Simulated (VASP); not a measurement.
Level of theory: PBEsol GGA, VASP's PBE PAW potentials (set 64) (plane waves; VASP).

Gaps are without spin-orbit coupling.

Q: Order these relaxed crystals by band gap, smallest first: KCl, Fm-3m (225); TePb, Fm-3m (225); MgZnO2, P3m1 (156); WSe2, P6_3/mmc (194).

A: TePb, Fm-3m (225) (0.65 eV), WSe2, P6_3/mmc (194) (1.00 eV), MgZnO2, P3m1 (156) (1.69 eV), KCl, Fm-3m (225) (5.09 eV)
